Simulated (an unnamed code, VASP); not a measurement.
# Ga2Se3 (alpha-Ga2Se3 ferroelectric layer, 1 layer) in two plane-wave programs

One calculation is typed for both programs; each brings its own data sets. How far apart do they land? Of the first pair: The structure shown is the start of the unnamed-code relaxation below; VASP solves that cell, so the two are compared at the walk's first step.

Calculated with the unnamed code; plane waves, with VASP 6.6.1 beside it; PBE.

### Step 1. Starting point

The cell holds 5 atoms: 3 Se and 2 Ga. Its edges and angles: a = 3.840 Å, b = 3.840 Å, c = 21.570 Å, α = 90.0°, β = 90.0°, γ = 120.0°. Vacuum lies along c.

### Step 2. The unnamed code: relaxation, PBE

The unnamed code runs on its default PAW (the set named soft_2) files.

The two programs are compared at the cell with which this relaxation starts, whose forces are those of its first step.

input.yaml

```yaml
crystal:
  lattice:
    - [3.84, 0.0, 0.0]
    - [-1.92, 3.3255375505, 0.0]
    - [0.0, 0.0, 21.5701484442]
  atoms:
    - { symbol: Se, position: [0.0, 0.0, 0.3477027532] }
    - { symbol: Ga, position: [0.3333333333, 0.6666666667, 0.4051671715] }
    - { symbol: Se, position: [0.3333333333, 0.6666666667, 0.5173592599] }
    - { symbol: Ga, position: [0.6666666667, 0.3333333333, 0.594346788] }
    - { symbol: Se, position: [0.0, 0.0, 0.6522972468] }
kpoints:
  mp_grid: { grid: [12, 12, 1] }
hamiltonian:
  xc: pbe
scf:
  occupations: { method: fermi_dirac, width: 0.05 }
  convergence: { dr2_threshold: 1.0e-08 }
efield:
  axis: 3
  dipole_correction: true
  ramp_position: 0.97
  ramp_width: 0.04
relax:
  f_tol: 0.01
  cell: { fix: [c, alpha, beta] }
output:
  write_potential: true
  write_density: true
  volumetric_format: npy
```

Started as:

```sh
$ dft run input.yaml --threads 4 --pin off --max-ram 8192MiB --backend cpu --events-out ev --progress --plain --runs-dir out
```

Numbers of over 12 decimals in the logs are rounded to 6 here.

The program printed:

```text
Warning: relax.cell: scf.convergence.dr2_threshold = 1e-8 eV is looser than the 5e-10 eV advised for a relaxation that steers and ends on the stress (1e-10 eV for each atom of the cell: 5). What an SCF threshold leaves in a stress goes as its square root, and in the free energy as the threshold itself, and one threshold admits the most on a small cell: [figures from the program's tests cut] Set scf.convergence.dr2_threshold to 5e-10 eV or tighter. The threshold is an SCF's pass mark: one that does not reach it within its budget of iterations ends unconverged, or closes short of it on a stop that the run arms, and scf.convergence.dr2_threshold's page says what that costs each kind of run
Engine: dft, aarch64-unknown-linux-gnu
Pseudopotentials: kind: paw
Pseudopotential: Se, paw, valence charge 16, recommended cutoff 420 eV (normal), Se.paw
Pseudopotential: Ga, paw, valence charge 13, recommended cutoff 420 eV (normal), Ga.paw
Functional definition: PBE
  parameter kappa = 0.804
  parameter beta = 0.066725
  exchange = pbe_x(kappa = kappa, mu = beta*pi^2/3)
  correlation = pbe_c(beta = beta)
Crystal: 5 atoms, lattice volume = 275.452 Å³
Basis set: ecut = 420 eV, 5389 PW (Γ), exchange–correlation on 54×54×300 points (8 copies of the dense FFT grid, shifted against one another)
Bands: 45, of which v1, the nominal top of the filled ones, is band 37 counted from 1 (36 counted from 0)
Symmetry: 6 space group operations
Space group: P3m1 (ITA 156), of the structure as read, at distance tolerance 6.5e-5 Å
k-points: 19 of 144 (time reversal used)
Non-local potential: Se, projectors of the file, l = 0: 2, l = 1: 2, l = 2: 3, l = 3: 1
Non-local potential: Ga, projectors of the file, l = 0: 2, l = 1: 2, l = 2: 3, l = 3: 1
PAW form: soft (Blöchl's): semilocal exchange-correlation on the pseudo side does not see the compensation charge
PAW one-centre angular grid: Se, 590 points (default); XC on 64 Gauss nodes
PAW one-centre angular grid: Ga, 590 points (default); XC on 64 Gauss nodes
Initial density: superposition of atomic densities (neutral atoms: chi_scale 0, normalization atom), corrected by the library's trained network
Initial wavefunctions: pseudopotential atomic-orbital guess
Functional: x = pbe(κ = 0.804, μ = 0.219515), c = pbe(β = 0.066725)
SCF iter   1: F=—  HF=-23975.774971 eV  |F-HF|=—  |Δ(HF+E_count)|=         —  Δρ=1.86e-3  dr2=1.14e-1  ethr=1.77e-3  p=-0.025 e·Å  D=-1.64e-2 V/Å  ΔV_dip=0.35 eV  dr2_dipole=5.49e-2  V_vac-E_F(+/−)=5.17/4.82 eV  ⟨swp⟩=7.0  Hψ=3402  notcnv=0  defer=7
efield: sawtooth ramp at fractional position 0.9700 (set: `efield.ramp_position`, or a place that a band, a saddle search or an elastic batch's reference lends), width 0.0400; the density the first Hamiltonian is built on has a dipole p = -0.025 e·Å; the dipole correction subtracts the counter field D = -1.64e-2 V/Å, which shifts the + side's vacuum level by +0.35 eV against the − side's; the planar-averaged density in the ramp window peaks in size at 3.0e-5 e/Å³
preconditioner: auto → Resta (q_TF=auto, 2.192 Å⁻¹)  ε∞=2.1  [insulator: Δε(μ)=1.099 eV  Ē_g=14.083 eV  σ=0.050 eV  W_gap=1.00  n_scr=56 (ndim 8)  ℏωp=14.8 eV  f_vac=0.556  D(μ)=0.00/eV (n_scr^D=0)  ε∞_Penn≈2.1  vacuum switching on, ρ_ref=1.4e-2 e/Å³]
SCF iter   2: F=—  HF=-23975.807789 eV  |F-HF|=—  |Δ(HF+E_count)|=   3.28e-2  Δρ=3.40e-3  dr2=4.26e-1  ethr=1.53e-4  p=-0.126 e·Å  D=-8.30e-2 V/Å  ΔV_dip=1.79 eV  dr2_dipole=2.25e-1  V_vac-E_F(+/−)=5.76/3.96 eV  ⟨swp⟩=3.2  Hψ=1280  notcnv=0  defer=42
SCF iter   3: F=—  HF=-23975.758191 eV  |F-HF|=—  |Δ(HF+E_count)|=   4.96e-2  Δρ=5.51e-4  dr2=5.00e-3  ethr=1.53e-4  p=-0.056 e·Å  D=-3.71e-2 V/Å  ΔV_dip=0.80 eV  dr2_dipole=1.54e-3  V_vac-E_F(+/−)=5.27/4.47 eV  ⟨swp⟩=3.2  Hψ=1202  notcnv=0  defer=47
SCF iter   4: F=—  HF=-23975.757782 eV  |F-HF|=—  |Δ(HF+E_count)|=   4.09e-4  Δρ=2.66e-4  dr2=3.00e-4  ethr=6.76e-6  p=-0.062 e·Å  D=-4.05e-2 V/Å  ΔV_dip=0.87 eV  dr2_dipole=1.50e-5  V_vac-E_F(+/−)=5.34/4.47 eV  ⟨swp⟩=1.5  Hψ=1019  notcnv=0  defer=45
SCF iter   5: F=—  HF=-23975.758026 eV  |F-HF|=—  |Δ(HF+E_count)|=   2.44e-4  Δρ=1.06e-4  dr2=3.86e-5  ethr=4.05e-7  p=-0.063 e·Å  D=-4.16e-2 V/Å  ΔV_dip=0.90 eV  dr2_dipole=7.85e-6  V_vac-E_F(+/−)=5.35/4.45 eV  ⟨swp⟩=2.3  Hψ=1191  notcnv=0  defer=45
SCF iter   6: F=—  HF=-23975.758049 eV  |F-HF|=—  |Δ(HF+E_count)|=   2.33e-5  Δρ=5.50e-5  dr2=6.76e-6  ethr=5.22e-8  p=-0.063 e·Å  D=-4.14e-2 V/Å  ΔV_dip=0.89 eV  dr2_dipole=2.08e-7  V_vac-E_F(+/−)=5.35/4.46 eV  ⟨swp⟩=2.0  Hψ=1258  notcnv=0  defer=45
[...]
efield: sawtooth ramp at fractional position 0.9700 (set: `efield.ramp_position`, or a place that a band, a saddle search or an elastic batch's reference lends), width 0.0400; the density the first Hamiltonian is built on has a dipole p = -0.077 e·Å; the dipole correction subtracts the counter field D = -5.04e-2 V/Å, which shifts the + side's vacuum level by +1.09 eV against the − side's; the planar-averaged density in the ramp window peaks in size at 8.4e-6 e/Å³
eigensolver tolerance schedule: the retry pair's looser diagonalisation over-reported the residual by 51453.62 of it (diagonalisation noise at an unbounded share of the residual, at the tolerance the schedule requests for it); recorded, not acted on — ethr = c·dr2/N_el stays at c = 1.0e-1
preconditioner: auto → Resta (q_TF=auto, 2.192 Å⁻¹)  ε∞=2.1  [insulator: Δε(μ)=0.936 eV  Ē_g=14.189 eV  σ=0.050 eV  W_gap=1.00  n_scr=56 (ndim 8)  ℏωp=14.8 eV  f_vac=0.566  D(μ)=0.00/eV (n_scr^D=0)  ε∞_Penn≈2.1  vacuum switching on, ρ_ref=1.5e-2 e/Å³]
SCF iter   2: F=—  HF=-23975.818899 eV  |F-HF|=—  |Δ(HF+E_count)|=   1.54e-5  Δρ=9.47e-7  dr2=3.75e-9  ethr=7.62e-12  p=-0.077 e·Å  D=-5.04e-2 V/Å  ΔV_dip=1.09 eV  dr2_dipole=8.13e-11  V_vac-E_F(+/−)=5.51/4.43 eV  ⟨swp⟩=15.2  Hψ=7937  notcnv=0
SCF iter   3: F=-23975.818899 eV  HF=-23975.818899 eV  |F-HF|=6.11e-10  |Δ(HF+E_count)|=   1.74e-9  Δρ=5.72e-7  dr2=8.13e-10  ethr=5.07e-12  p=-0.077 e·Å  D=-5.04e-2 V/Å  ΔV_dip=1.09 eV  dr2_dipole=4.83e-11  V_vac-E_F(+/−)=5.51/4.43 eV  ⟨swp⟩=5.2  Hψ=5114  notcnv=0
SCF 6 converged in 3 iterations: F = -23975.818899 eV  dr2 = 8.13e-10
relax step   6: F+E_penalty+E_count = -23975.81889913 eV  Δ(F+E_penalty+E_count) = +8.070e-6 eV  max|allowed force component| = 6.842e-3 eV/Å  Δτ_max = 0.0000 Å  P = -0.000 GPa  Ω = 275.346 Å³  fix = [c, alpha, beta]  reactions: c +0.001 GPa  stress off target by 8.16e-4 GPa on what of the cell is left free  SCF on the basis re-selected at this cell (its energy is not comparable with the rows above)  (3 SCF iters)
basis re-selected at this cell: Δ(F+E_penalty+E_count) = +8.070e-6 eV, ΔP = +0.000 GPa vs the last step (what re-selecting the basis moved, of the pressure what is left beyond the Pulay correction that the steps carried, after the strain that the cell walked since its last selection, with what the two solves' SCF thresholds leave and, on support functions, any second-order correction that the steps lacked; it is no m [...]
WARN: The output density's exchange-correlation potential varies sharply where the density is thin. Do not read a vacuum level from v_tot or v_xc, or from such a field of the output density. On a cell that repeats whose density bears no net charge and no dipole along the vacuum's axis use v_es (v_loc + v_h of the components); under efield.dipole_correction with no amplitude use v_es + v_field, which holds any externa [...]
SCF converged after 3 iterations
Free energy (F): -23975.818899 eV
Harris-Foulkes:  -23975.818899 eV  (|F-HF|=6.11e-10)
Internal energy: -23975.818895 eV  (E = F + TS)
E sigma→0 (E₀):  -23975.818897 eV
Entropy (-TS):   -0.000004 eV (-0.001 meV/atom)
Fermi energy:    0.604953 eV
Dipole field:    D = -0.050374 V/Å  (p = -0.076652 e·Å, saw-weighted, corrected)
Work function:   Φ+ = 5.5121 eV   Φ− = 4.4255 eV
Levels:          The Fermi level and band energies are counted from a zero that moves with the ramp; work functions are not
--- Per-component energies (eV) ---
  E_band       = -1830.657208
  E_kinetic    = 584.552341
  E_local      = -63105.752782  (includes V_loc(G=0)·N_el)
  E_nonlocal   = -933.935437
  E_hartree    = 31102.546967
  E_xc         = -448.453284
  E_vxc        = -407.498650  (∫ρ·V_xc dr)
  E_paw        = -9716.505912  (= ΣΔE_a)
  E_vpaw       = -174.221736  (= ΣTr[D̂ρ^β])
  E_aug_tail   = -0.002000  (compensation charges beyond the density's cutoff)
  E_efield     = 0.001931  (sawtooth field / dipole correction)
  E_vefield    = 1.108129  (∫n·V_field dr)
  E_ewald      = 18541.729280
  E_smearing   = -0.000004  (= −TS)
  E_closure    = 0.000000  (closes the sum)
  Σ components = -23975.818899   (vs F -23975.818899, Δ=0.00e0)
--- Forces (eV/Å), atoms counted from 1 ---
  atom   1  Se     0.00000000    -0.00000000    -0.00132938
  atom   2  Ga     0.00000000     0.00000000     0.00115260
  atom   3  Se    -0.00000000    -0.00000000     0.00306399
  atom   4  Ga     0.00000000     0.00000000    -0.00684346
  atom   5  Se     0.00000000     0.00000000     0.00394923
  max |Σ_I F_I| component: 7.01e-6 eV/Å
--- Stress (GPa, compression-positive) ---
       -0.000816       0.000000      -0.000000
        0.000000      -0.000816       0.000000
       -0.000000       0.000000       0.001284
  P = ⅓ Tr σ = -0.0001 GPa (-0.001 kbar)
--- Band table (eV; the first three rows and the last of 19) ---
  k-point 0: bands = [... 33 lower, -0.2939, -0.2939, -0.1130, -0.1130, 1.0148, 1.9562, 3.7543, 4.5233, ... 4 higher]
  k-point 1: bands = [... 33 lower, -0.8778, -0.5739, -0.3134, 0.0281, 1.4596, 2.3608, 4.0663, 4.2194, ... 4 higher]
  k-point 2: bands = [... 33 lower, -1.1893, -0.9873, -0.7567, 0.0790, 1.9722, 2.6889, 3.8160, 4.5825, ... 4 higher]
  k-point 18: bands = [... 33 lower, -2.6060, -2.2696, -1.8842, -0.3876, 2.0831, 2.5862, 4.2420, 5.1295, ... 4 higher]
--- Relaxed structure (5 steps of the walk, 5 accepted, 1 SCFs on fresh bases) ---
  F+E_penalty+E_count = -23975.81889913 eV   max|allowed force component| = 6.842e-3 eV/Å   (the final SCF, on the basis selected at the relaxed cell)
  cell:  # Å, volume = 275.3464 Å³
    - [3.839262, 0.0, 0]
    - [-1.919631, 3.324899, 0]
    - [0, 0, 21.5701484442]
  atoms:
    - { symbol: Se, position: [-9.533303403062395e-18, -3.1801070665251823e-17, 0.353975] }
    - { symbol: Ga, position: [0.333333, 0.666667, 0.407072] }
    - { symbol: Se, position: [0.333333, 0.666667, 0.516470] }
    - { symbol: Ga, position: [0.666667, 0.333333, 0.590823] }
    - { symbol: Se, position: [-1.7965889626799236e-17, -3.421038101489094e-17, 0.648532] }
```

The job ended after 26 s (4 threads of Arm Neoverse V2, shared host; peak memory 0.68 GiB).

Reading the cycles: dr2 is the Hartree energy of the density residual (eV), the measure of convergence; HF is the Harris–Foulkes estimate of the energy, which meets the free energy F at convergence.

### Step 3. VASP: single point, PBE, start cell, pair 1

The same cell, functional, mesh and smearing now go to VASP, with its own data sets.

Lines of VASP's logs that name or quote its potential files are left out.

INCAR

```
SYSTEM = Ga2Se3
PREC = Accurate
ENCUT = 400
EDIFF = 1E-06
NELM = 120
ISMEAR = -1
SIGMA = 0.05
LREAL = .FALSE.
ALGO = Normal
GGA = PE
NBANDS = 28
LORBIT = 11
LWAVE = .FALSE.
LCHARG = .FALSE.
ISIF = 2
LDIPOL = .TRUE.
IDIPOL = 3
DIPOL = 0.5 0.5 0.504
LVHAR = .TRUE.
LASPH = .TRUE.
GGA_COMPAT = .FALSE.
EFERMI = MIDGAP
NELMDL = -8
KPAR = 2
```

POSCAR

```
Ga2Se3
1.0
    3.8400000000      0.0000000000      0.0000000000
   -1.9200000000      3.3255380000      0.0000000000
    0.0000000000      0.0000000000     21.5701480000
Se Ga
3 2
Direct
    0.0000000000      0.0000000000      0.3477027603
    0.3333332832      0.6666665664      0.5173592689
    0.0000000000      0.0000000000      0.6522972397
    0.3333332832      0.6666665664      0.4051671783
    0.6666667168      0.3333334336      0.5943467796
```

KPOINTS

```
Automatic mesh
0
Gamma
12 12 1
0 0 0
```

The projector-augmented-wave data sets are Se and Ga_d (PBE family, release 64).

Started as:

```sh
$ mpirun -np 2 vasp_std
```

The program printed:

```text
[banner, memory and clock lines left out]
running    2 mpi-ranks, on    1 nodes
 distrk:  each k-point on    1 cores,    2 groups
 distr:  one band on    1 cores,    1 groups

 POSCAR found type information on POSCAR SeGa
 POSCAR found :  2 types and       5 ions
 LDA part: xc-table for (Slater+PW92), standard interpolation
 POSCAR, INCAR and KPOINTS ok, starting setup
 FFT: planning ... GRIDC
 FFT: planning ... GRID_SOFT
 FFT: planning ... GRID
 WAVECAR not read
 entering main loop
       N       E                     dE             d eps       ncg     rms          rms(c)
DAV:   1     0.298774722722E+03    0.29877E+03   -0.17187E+04  1160   0.128E+03
DAV:   2     0.192996170789E+02   -0.27948E+03   -0.27209E+03  1320   0.305E+02
DAV:   3    -0.175335252003E+02   -0.36833E+02   -0.36082E+02  1320   0.113E+02
DAV:   4    -0.192788394568E+02   -0.17453E+01   -0.17407E+01  1396   0.269E+01
DAV:   5    -0.193175611552E+02   -0.38722E-01   -0.38696E-01  1304   0.379E+00
DAV:   6    -0.193197889860E+02   -0.22278E-02   -0.22277E-02  1540   0.855E-01
DAV:   7    -0.193198496670E+02   -0.60681E-04   -0.60680E-04  1428   0.126E-01
DAV:   8    -0.193198504852E+02   -0.81824E-06   -0.81809E-06  1452   0.162E-02    0.548E+00
DAV:   9    -0.188212780844E+02    0.49857E+00   -0.11896E+00  1608   0.233E+01    0.350E+00
DAV:  10    -0.187955716305E+02    0.25706E-01   -0.71063E-01  1256   0.586E+00    0.107E+00
DAV:  11    -0.187894933491E+02    0.60783E-02   -0.11845E-01  1388   0.371E+00    0.463E-01
DAV:  12    -0.187885935358E+02    0.89981E-03   -0.19012E-02  1324   0.989E-01    0.131E-01
DAV:  13    -0.187886338355E+02   -0.40300E-04   -0.42190E-03  1424   0.871E-01    0.658E-02
DAV:  14    -0.187886545328E+02   -0.20697E-04   -0.41740E-04  1284   0.211E-01    0.362E-02
[...]
DAV:  19    -0.187888913349E+02   -0.32232E-04   -0.30351E-06   976   0.597E-03    0.199E-03
DAV:  20    -0.187889000310E+02   -0.86961E-05   -0.16612E-06  1044   0.425E-03    0.115E-03
DAV:  21    -0.187889138510E+02   -0.13820E-04   -0.42897E-07   896   0.366E-03    0.995E-04
DAV:  22    -0.187889204965E+02   -0.66455E-05   -0.19155E-07   856   0.244E-03    0.953E-04
DAV:  23    -0.187889298837E+02   -0.93872E-05   -0.26284E-07   780   0.158E-03    0.505E-04
DAV:  24    -0.187889315177E+02   -0.16341E-05   -0.40264E-08   808   0.102E-03    0.148E-04
DAV:  25    -0.187889326700E+02   -0.11523E-05   -0.44076E-08   728   0.732E-04    0.152E-04
DAV:  26    -0.187889329391E+02   -0.26909E-06   -0.10253E-08   744   0.504E-04
   1 F= -.18788933E+02 E0= -.18788930E+02  d E =-.617282E-05
```

(Continued in part 2 of 2.)

[Lines on the potential files, build, host, timing and source positions are cut from VASP's logs without a mark.]

[Logs are printed without paths, hosts, clocks, repeated set-up lines and the standing remarks that a program may print on its own settings, such as how far it seeks lower states.]

[Hosts, paths, dates, database ids (printed as entryN), source tags and the programs' standing remarks are cut or masked in the printed files.]

[VASP runs that did not converge can be left out without a line of their own.]
